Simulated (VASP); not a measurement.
# TlGa (Fm-3m) in VASP: settings compared

Aim: see how the results for TlGa move with the level of theory and the settings. Levels: BLYP+D4, r2SCAN. Tasks: equation of state.

All numbers are computed with VASP 6.6.1; they aren't measurements. Logs are shortened: lines on timing, memory, paths and dates and some standing lists are left out, and cuts for length are marked.

## Step 1: The crystal as given

It takes space group Fm-3m (No. 225, cubic). The conventional cell has a = 6.050 Å, b = 6.050 Å, c = 6.050 Å, α = 90.00°, β = 90.00°, γ = 90.00°. Around Tl (site symmetry m-3m) lie 6 Ga at 3.02 Å. Ga (site symmetry m-3m) has 6 Tl at 3.02 Å as nearest neighbours.

The cell was built by a generator and needn't be a form met in nature.

## Step 2: Equation of state, BLYP+D4

run.py reads:

```python
from ase.calculators.vasp import Vasp
from ase.eos import EquationOfState
from ase.io import Trajectory
from ase.io import read
from ase.units import GPa

atoms = read('TlGa.xyz')
calc = Vasp(
    directory='calc',
    xc='blyp',
    pp='PBE',
    setups='recommended',
    prec='Accurate',
    encut=520,
    ediff=1e-06,
    ismear=0,
    sigma=0.05,
    lreal=False,
    lasph=True,
    nelm=60,
    algo='Fast',
    isif=2,
    lwave=False,
    lcharg=False,
    ivdw=13,
    vdw_s6=1.0,
    vdw_s8=2.34076671,
    vdw_a1=0.44488865,
    vdw_a2=4.0933009,
    kpts=[8, 8, 8],
    gamma=True,
)
atoms.calc = calc
cell = atoms.cell.copy()
volumes, energies = [], []
traj = Trajectory('eos.traj', 'w')
for x in [0.94, 0.96, 0.98, 1.0, 1.02, 1.04, 1.06]:
    atoms.set_cell(cell * x ** (1 / 3), scale_atoms=True)
    volumes.append(atoms.get_volume())
    energies.append(atoms.get_potential_energy())
    traj.write(atoms)
    print(f'{x:5.2f} {volumes[-1]:12.5f} {energies[-1]:14.6f}')

v0, e0, B = EquationOfState(volumes, energies, eos='birchmurnaghan').fit()
print(f'V0 = {v0:.4f} A^3, E0 = {e0:.6f} eV, B = {B / GPa:.2f} GPa')
```

TlGa.xyz reads:

```xyz
2
Lattice="0.0000000000 3.0248848800 3.0248848800 3.0248848800 0.0000000000 3.0248848800 3.0248848800 3.0248848800 0.0000000000" Properties=species:S:1:pos:R:3 pbc="T T T"
Tl     0.0000000000      0.0000000000      0.0000000000
Ga     3.0248848800      3.0248848800      3.0248848800
```

Potentials or basis: VASP PAW PBE potentials, release 64 (Tl_d, Ga_d).

Launch:

```console
python run.py
```

Output:

```text
0.94     52.03366      -4.939632
 0.96     53.14076      -4.942054
 0.98     54.24786      -4.939825
 1.00     55.35496      -4.933531
 1.02     56.46206      -4.923645
 1.04     57.56916      -4.910851
 1.06     58.67626      -4.895891
V0 = 53.1359 A^3, E0 = -4.942123 eV, B = 33.43 GPa
```

OUTCAR:

```text
ENCUT = 520.000000
   EDIFF = 1.00e-06
   GGA = B5
   PREC = Accurate
   ISIF = 2
   ISMEAR = 0
   NELM = 60
   IVDW = 13
   LASPH = .TRUE.
   LREAL = .FALSE.

 ion  position               nearest neighbor table
   1  0.000  0.000  0.000-   2 3.08   2 3.08   2 3.08   2 3.08   2 3.08   2 3.08
   2  0.500  0.500  0.500-   1 3.08   1 3.08   1 3.08   1 3.08   1 3.08   1 3.08

  LATTYP: Found a face centered cubic cell.
 ALAT       =     6.1684228200

  Lattice vectors:

 A1 = (   0.0000000000,   3.0842114100,   3.0842114100)
 A2 = (   3.0842114100,   0.0000000000,   3.0842114100)
 A3 = (   3.0842114100,   3.0842114100,   0.0000000000)

Analysis of symmetry for initial positions (statically):
=====================================================================
 Subroutine PRICEL returns:
 Original cell was already a primitive cell.

 Routine SETGRP: Setting up the symmetry group for a
 face centered cubic supercell.

 Subroutine GETGRP returns: Found 48 space group operations
 (whereof 48 operations were pure point group operations)
 out of a pool of 48 trial point group operations.

The static configuration has the point symmetry O_h .

Analysis of symmetry for dynamics (positions and initial velocities):
=====================================================================
 Subroutine PRICEL returns:
 Original cell was already a primitive cell.

 Routine SETGRP: Setting up the symmetry group for a
 face centered cubic supercell.

 Subroutine GETGRP returns: Found 48 space group operations
 (whereof 48 operations were pure point group operations)
 out of a pool of 48 trial point group operations.

The dynamic configuration has the point symmetry O_h .

 Subroutine INISYM returns: Found 48 space group operations
 (whereof 48 operations are pure point group operations),
 and found     1 'primitive' translations

----------------------------------------------------------------------------------------

                                     Primitive cell

  volume of cell :      58.6763

  direct lattice vectors                    reciprocal lattice vectors
     0.000000000  3.084211410  3.084211410    -0.162115995  0.162115995  0.162115995
     3.084211410  0.000000000  3.084211410     0.162115995 -0.162115995  0.162115995
     3.084211410  3.084211410  0.000000000     0.162115995  0.162115995 -0.162115995

  length of vectors
     4.361733605  4.361733605  4.361733605     0.280793139  0.280793139  0.280793139

  position of ions in fractional coordinates (direct lattice)
     0.000000000  0.000000000  0.000000000
     0.500000000  0.500000000  0.500000000

  ion indices of the primitive-cell ions
   primitive index   ion index
                 1           1
                 2           2

----------------------------------------------------------------------------------------

 KPOINTS: KPOINTS created by Atomic Simulation Env

Automatic generation of k-mesh.
 Grid dimensions read from file:
 generate k-points for:    8    8    8

 Generating k-lattice:

  Cartesian coordinates                     Fractional coordinates (reciprocal lattice)
    -0.020264499  0.020264499  0.020264499     0.125000000  0.000000000  0.000000000
     0.020264499 -0.020264499  0.020264499     0.000000000  0.125000000  0.000000000
     0.020264499  0.020264499 -0.020264499     0.000000000  0.000000000  0.125000000

  Length of vectors
     0.035099142  0.035099142  0.035099142

  Shift w.r.t. Gamma in fractional coordinates (k-lattice)
     0.000000000  0.000000000  0.000000000

 Subroutine IBZKPT returns following result:
 ===========================================

 Found     29 irreducible k-points:

 Following reciprocal coordinates:
            Coordinates               Weight
  0.000000  0.000000  0.000000      1.000000
  0.125000  0.000000  0.000000      8.000000
  0.250000  0.000000  0.000000      8.000000
  0.375000  0.000000  0.000000      8.000000
  0.500000  0.000000  0.000000      4.000000
  0.125000  0.125000  0.000000      6.000000
[... 16 lines left out ...]
[... 30 lines left out ...]
   TEBEG  =    0.0;   TEEND  =   0.0 temperature during run
   PSTRESS=    0.0 pullay stress
   NELECT =      26.0000    total number of electrons
   NUPDOWN=      -1.0000    fix difference up-down
   EMIN   =  10.00;   EMAX   =-10.00  energy-range for DOS
   EFERMI =   0.00;   METHOD = LEGACY
   ISMEAR =     0;   SIGMA  =   0.05  broadening in eV -4-tet -1-fermi 0-gaus
   EFERMI_NEDOS =   21; number of points for ismear=-14 and -15
   IALGO  =     68    algorithm
   IMIX   =      4    mixing-type and parameters
     AMIX     =   0.40;   BMIX     =  1.00
     AMIX_MAG =   1.60;   BMIX_MAG =  1.00
  volume/ion in A,a.u.               =      29.34       197.98
  Fermi-wavevector in a.u.,A,eV,Ry     =   1.248088  2.358544 21.194111  1.557723
  Thomas-Fermi vector in A             =   2.382190
   LORBIT       =      0    0 simple, 1 ext, 2 COOP (PROOUT), +10 PAW based schemes
   GGA     = B5    functional components
   LHFCALC =     F    Hartree Fock is set to
   AEXX    =    0.0000 exact exchange contribution
   IVDW    =    13    specifies the selected vdW correction
   LEPSILON=     F    determine dielectric tensor
   LRPA    =     F    only Hartree local field effects (RPA)
 non-spin polarized calculation
 RMM-DIIS sequential band-by-band and
 Gauss-broadening in eV      SIGMA  =   0.05
  energy-cutoff  :      520.00
  volume of cell :       58.68
 maximum number of plane-waves:      1604
   NGX = 17   NGY = 17   NGZ = 17

 number of electron      25.9999997 magnetization

 Free energy of the ion-electron system (eV)
  ---------------------------------------------------
  ext. energy  EPLUGINS =         0.00000000
  ---------------------------------------------------
  free energy    TOTEN  =        -3.64281202 eV

  energy without entropy =       -3.64022006  energy(sigma->0) =       -3.64151604

 E-fermi :   4.7073     XC(G=0):  -8.8663

 val. band max:        4.6849079976   @ k =   0.3750   0.2500   0.1250
 cond. band min:       4.7469425442   @ k =   0.5000   0.3750   0.0000
 fundamental gap:      0.0620345466
 Fermi energy:         4.7072979242

 k-point     1 :       0.0000    0.0000    0.0000
  band No.  band energies     occupation
      1     -10.3348      2.00000
      2     -10.3348      2.00000
      3     -10.3028      2.00000
      4     -10.3028      2.00000
      5     -10.3028      2.00000
      6      -6.7041      2.00000
[... 9 lines left out ...]
     16      11.7030      0.00000
     17      11.7032      0.00000
[... 441 lines left out ...]
 k-point    24 :      -0.3750    0.2500    0.1250
  band No.  band energies     occupation
      1     -10.3239      2.00000
      2     -10.3164      2.00000
      3     -10.2962      2.00000
      4     -10.2938      2.00000
      5     -10.2892      2.00000
      6      -6.8281      2.00000
[... 9 lines left out ...]
     16       8.3413      0.00000
     17      11.7479      0.00000

 [... further k-points ...]

------------------------ aborting loop because EDIFF is reached ----------------------------------------

  DFT-D4 for vdW energy calculation

  Edisp (eV):   -1.25437

  FORCE on cell =-STRESS in cart. coord.  units (eV):
  Direction    XX          YY          ZZ          XY          YZ          ZX
  --------------------------------------------------------------------------------------
  -------------------------------------------------------------------------------------
  Total      -0.87097    -0.87097    -0.87097     0.00000     0.00000    -0.00000
  in kB     -23.78207   -23.78207   -23.78207     0.00000     0.00000    -0.00000
  external pressure =      -23.78 kB  Pullay stress =        0.00 kB

 VOLUME and BASIS-vectors are now :
 -----------------------------------------------------------------------------
  energy-cutoff  :      520.00
  volume of cell :       58.68
      direct lattice vectors                 reciprocal lattice vectors
     0.000000000  3.084211410  3.084211410    -0.162115995  0.162115995  0.162115995
     3.084211410  0.000000000  3.084211410     0.162115995 -0.162115995  0.162115995
     3.084211410  3.084211410  0.000000000     0.162115995  0.162115995 -0.162115995

 POSITION                                       TOTAL-FORCE (eV/Angst)
 -----------------------------------------------------------------------------------
      0.00000      0.00000      0.00000         0.000000      0.000000      0.000000
      3.08421      3.08421      3.08421        -0.000000     -0.000000     -0.000000
 -----------------------------------------------------------------------------------
    total drift:                                0.000000     -0.000000      0.000000

  FREE ENERGIE OF THE ION-ELECTRON SYSTEM (eV)
  ---------------------------------------------------
  free  energy   TOTEN  =        -4.8971865495 eV

  energy  without entropy=       -4.8945945875  energy(sigma->0) =       -4.89589057
```

INCAR:

```text
AGGAC = 1.000000
AGGAX = 1.000000
ALDAC = 0.000000
ENCUT = 520.000000
SIGMA = 0.050000
VDW_S6 = 1.000000
VDW_S8 = 2.340767
VDW_A1 = 0.444889
VDW_A2 = 4.093301
ALDAX = 1.000000
EDIFF = 1.00e-06
ALGO = Fast
GGA = B5
PREC = Accurate
ISIF = 2
ISMEAR = 0
NELM = 60
IVDW = 13
LASPH = .TRUE.
LCHARG = .FALSE.
LWAVE = .FALSE.
LREAL = .FALSE.
```

Wall time 2 min (1 thread of Intel Xeon 6975P-C (Granite Rapids), shared host); peak memory 0.18 GiB.

What came out:

| Quantity | Value |
| --- | --- |
| Equilibrium volume | 26.57 Å³/atom |
| Bulk modulus | 33 GPa |
| Pressure derivative of the bulk modulus | 6.9 (rough: it moves with the points fitted) |

Energy against volume, from the lowest point:
| volume (Å³/atom) | energy (meV/atom) |
| --- | --- |
| 26.017 | 1.21 |
| 26.570 | 0.00 |
| 27.124 | 1.11 |
| 27.677 | 4.26 |
| 28.231 | 9.20 |
| 28.785 | 15.60 |
| 29.338 | 23.08 |

Caveat: the PAW data sets were made with another functional, which shifts forces and pressure a little. Spin-orbit coupling is left out, which matters for the levels of Tl.

## Step 3: Equation of state, r2SCAN, 26.02 Å³/atom (volume scaled by 0.94)

INCAR reads:

```
ALGO = Normal
EDIFF = 1E-6
ENCUT = 520
ISIF = 2
ISMEAR = -1
LASPH = True
LCHARG = False
LMIXTAU = True
LREAL = False
LWAVE = False
METAGGA = R2SCAN
NELM = 60
PREC = Accurate
SIGMA = 0.05
```

KPOINTS reads:

```
k-points
0
Gamma
  8 8 8
```

POSCAR reads:

```
TlGa
1.0
    0.0000000000      2.9631352089      2.9631352089
    2.9631352089      0.0000000000      2.9631352089
    2.9631352089      2.9631352089      0.0000000000
Tl Ga
1 1
Direct
    0.0000000000      0.0000000000      0.0000000000
    0.5000000000      0.5000000000      0.5000000000
```

Potentials or basis: VASP PAW PBE potentials, release 64 (Tl_d, Ga_d).

Launch:

```console
cat potpaw_PBE.64/Tl_d/POTCAR potpaw_PBE.64/Ga_d/POTCAR > POTCAR
mpirun -np 1 vasp_std > vasp.out
```

It took 62 s on 1 thread of Intel Xeon Platinum 8375C at 2.90GHz (Ice Lake), shared host; peak memory 0.19 GiB.

It converged, with:

* Free energy: -64.1558 eV
* Pressure: -0.7 GPa
* Band gap on the k mesh: none (metal or under the smearing width)

Caveat: the PAW data sets were made with another functional, which shifts forces and pressure a little.

## Step 4: Equation of state, r2SCAN, 26.57 Å³/atom (volume scaled by 0.96)

INCAR reads:

```
PREC = Accurate
ENCUT = 520
EDIFF = 1E-6
ISMEAR = -1
SIGMA = 0.05
LREAL = False
LASPH = True
NELM = 60
ALGO = Normal
ISIF = 2
LWAVE = False
LCHARG = False
METAGGA = R2SCAN
LMIXTAU = True
```

KPOINTS reads:

```
regular mesh
0
Gamma
  8 8 8
```

POSCAR reads:

```
TlGa
1.0
    0.0000000000      2.9840030458      2.9840030458
    2.9840030458      0.0000000000      2.9840030458
    2.9840030458      2.9840030458      0.0000000000
Tl Ga
1 1
Direct
    0.0000000000      0.0000000000      0.0000000000
    0.5000000000      0.5000000000      0.5000000000
```

Launch:

```console
cat potpaw_PBE.64/Tl_d/POTCAR potpaw_PBE.64/Ga_d/POTCAR > POTCAR
mpirun -np 1 vasp_std > vasp.out
```

Wall time 63 s (1 thread of Intel Xeon Platinum 8375C at 2.90GHz (Ice Lake), shared host); peak memory 0.2 GiB.

Results (log left out):

```yaml
Free_energy: -64.1486 eV
Pressure: -1.4 GPa
Band_gap_on_the_k_mesh: none (metal or under the smearing width)
```

Caveat: the PAW data sets were made with another functional, which shifts forces and pressure a little.

## Step 5: Equation of state, r2SCAN, 27.12 Å³/atom (volume scaled by 0.98)

INCAR reads:

```
ALGO     = Normal         # electronic algorithm
EDIFF    = 1E-6           # SCF threshold, eV
ENCUT    = 520            # plane-wave cutoff, eV
ISIF     = 2              # what is computed and relaxed
ISMEAR   = -1             # smearing method
LASPH    = T              # aspherical terms in the spheres
LCHARG   = F              # write CHGCAR
LMIXTAU  = T            
LREAL    = F              # projectors in reciprocal space
LWAVE    = F              # write WAVECAR
METAGGA  = R2SCAN         # meta-GGA
NELM     = 60             # most SCF steps
PREC     = Accurate       # precision mode
SIGMA    = 0.05           # smearing width, eV
```

KPOINTS reads:

```
k-points
0
Gamma
  8 8 8
```

POSCAR reads:

```
TlGa
1.0
    0.0000000000      3.0045830275      3.0045830275
    3.0045830275      0.0000000000      3.0045830275
    3.0045830275      3.0045830275      0.0000000000
Tl Ga
1 1
Direct
    0.0000000000      0.0000000000      0.0000000000
    0.5000000000      0.5000000000      0.5000000000
```

Launch:

```console
cat potpaw_PBE.64/Tl_d/POTCAR potpaw_PBE.64/Ga_d/POTCAR > POTCAR
mpirun -np 1 vasp_std > vasp.out
```

It took 63 s on 1 thread of Intel Xeon Platinum 8375C at 2.90GHz (Ice Lake), shared host; peak memory 0.2 GiB.

The run converged. Its results:

```yaml
Free_energy: -64.1371 eV
Pressure: -1.9 GPa
Band_gap_on_the_k_mesh: none (metal or under the smearing width)
```

Caveat: the PAW data sets were made with another functional, which shifts forces and pressure a little.

## Step 6: Equation of state, r2SCAN, 28.23 Å³/atom (volume scaled by 1.02)

INCAR reads:

```
PREC     = Accurate       # precision mode
ENCUT    = 520            # plane-wave cutoff, eV
EDIFF    = 1E-6           # SCF threshold, eV
ISMEAR   = -1             # smearing method
SIGMA    = 0.05           # smearing width, eV
LREAL    = F              # projectors in reciprocal space
LASPH    = T              # aspherical terms in the spheres
NELM     = 60             # most SCF steps
ALGO     = Normal         # electronic algorithm
ISIF     = 2              # what is computed and relaxed
LWAVE    = F              # write WAVECAR
LCHARG   = F              # write CHGCAR
METAGGA  = R2SCAN         # meta-GGA
LMIXTAU  = T
```

KPOINTS reads:

```
regular mesh
0
Gamma
  8 8 8
```

POSCAR reads:

```
TlGa
1.0
    0.0000000000      3.0449178140      3.0449178140
    3.0449178140      0.0000000000      3.0449178140
    3.0449178140      3.0449178140      0.0000000000
Tl Ga
1 1
Direct
    0.0000000000      0.0000000000      0.0000000000
    0.5000000000      0.5000000000      0.5000000000
```

Potentials or basis: VASP PAW PBE potentials, release 64 (Tl_d, Ga_d).

Launch:

```console
cat potpaw_PBE.64/Tl_d/POTCAR potpaw_PBE.64/Ga_d/POTCAR > POTCAR
mpirun -np 1 vasp_std > vasp.out
```

Wall time 72 s (1 thread of Intel Xeon Platinum 8375C at 2.90GHz (Ice Lake), shared host); peak memory 0.2 GiB.

Results (log left out):

| Item | Value |
| --- | --- |
| Free energy | -64.1032 eV |
| Pressure | -3.0 GPa |
| Band gap on the k mesh | none (metal or under the smearing width) |

Caveat: the PAW data sets were made with another functional, which shifts forces and pressure a little.

## Step 7: Equation of state, r2SCAN, 28.78 Å³/atom (volume scaled by 1.04)

INCAR reads:

```
SYSTEM = TlGa
PREC = Accurate ; ENCUT = 520
EDIFF = 1E-6 ; ISMEAR = -1
SIGMA = 0.05 ; LREAL = .FALSE.
LASPH = .TRUE. ; NELM = 60
ALGO = Normal ; ISIF = 2
LWAVE = .FALSE. ; LCHARG = .FALSE.
METAGGA = R2SCAN ; LMIXTAU = .TRUE.
```

KPOINTS reads:

```
Automatic mesh
0
G
  8 8 8
  0 0 0
```

POSCAR reads:

```
TlGa
1.0
    0.0000000000      3.0646905616      3.0646905616
    3.0646905616      0.0000000000      3.0646905616
    3.0646905616      3.0646905616      0.0000000000
Tl Ga
1 1
Direct
    0.0000000000      0.0000000000      0.0000000000
    0.5000000000      0.5000000000      0.5000000000
```

Launch:

```console
cat potpaw_PBE.64/Tl_d/POTCAR potpaw_PBE.64/Ga_d/POTCAR > POTCAR
mpirun -np 1 vasp_std > vasp.out
```

Run time: 70 s. Hardware: 1 thread of Intel Xeon Platinum 8375C at 2.90GHz (Ice Lake), shared host; peak memory 0.2 GiB.

It converged, with:

```
Free energy            : -64.0817 eV
Pressure               : -3.3 GPa
Band gap on the k mesh : none (metal or under the smearing width)
```

Caveat: the PAW data sets were made with another functional, which shifts forces and pressure a little.

## Step 8: Equation of state, r2SCAN, 29.34 Å³/atom (volume scaled by 1.06)

INCAR reads:

```
PREC     = Accurate       # precision mode
ENCUT    = 520            # plane-wave cutoff, eV
EDIFF    = 1E-7           # SCF threshold, eV
ISMEAR   = -1             # smearing method
SIGMA    = 0.05           # smearing width, eV
LREAL    = False          # projectors in reciprocal space
LASPH    = True           # aspherical terms in the spheres
NELM     = 80             # most SCF steps
ALGO     = Normal         # electronic algorithm
ISIF     = 2              # what is computed and relaxed
LWAVE    = False          # write WAVECAR
LCHARG   = False          # write CHGCAR
METAGGA  = R2SCAN         # meta-GGA
LMIXTAU  = True
```

KPOINTS reads:

```
regular mesh
0
Gamma
  8 8 8
```

POSCAR reads:

```
TlGa
1.0
    0.0000000000      3.0842114100      3.0842114100
    3.0842114100      0.0000000000      3.0842114100
    3.0842114100      3.0842114100      0.0000000000
Tl Ga
1 1
Direct
    0.0000000000      0.0000000000      0.0000000000
    0.5000000000      0.5000000000      0.5000000000
```

Launch:

```console
cat potpaw_PBE.64/Tl_d/POTCAR potpaw_PBE.64/Ga_d/POTCAR > POTCAR
mpirun -np 1 vasp_std > vasp.out
```

Wall time 74 s (1 thread of Intel Xeon Platinum 8375C at 2.90GHz (Ice Lake), shared host); peak memory 0.2 GiB.

Results (log left out):

```yaml
Free_energy: -64.0577 eV
Pressure: -3.7 GPa
Band_gap_on_the_k_mesh: none (metal or under the smearing width)
```

Caveat: the PAW data sets were made with another functional, which shifts forces and pressure a little.

## Step 9: Equation of state, r2SCAN

Potentials or basis: VASP PAW PBE potentials, release 64 (Tl_d, Ga_d).

This step only gathers the single runs of the series.

Results:

```yaml
Equilibrium_volume: "25.50 Å³/atom (rough: see the caveat)"
Bulk_modulus: 37 GPa (rough)
```

Energy against volume, from the lowest point:
| volume (Å³/atom) | energy (meV/atom) |
| --- | --- |
| 26.017 | 0.00 |
| 26.570 | 3.62 |
| 27.124 | 9.37 |
| 27.677 | 17.03 |
| 28.231 | 26.34 |
| 28.785 | 37.08 |
| 29.338 | 49.07 |

Caveat: the minimum lies near or beyond the end of the volumes run; the PAW data sets were made with another functional, which shifts forces and pressure a little.

## Step 10: The reference run

An earlier run on the cell as given: functional PBE; potentials or basis VASP PAW PBE potentials, release 64 (Tl_d, Ga_d); cutoff 520 eV; k mesh 8 × 8 × 8; occupations fermi-dirac, width 0.05 eV; no spin polarisation.

- Pressure: -0.7 GPa
- Band gap on the k mesh: none (metal or under the smearing width)
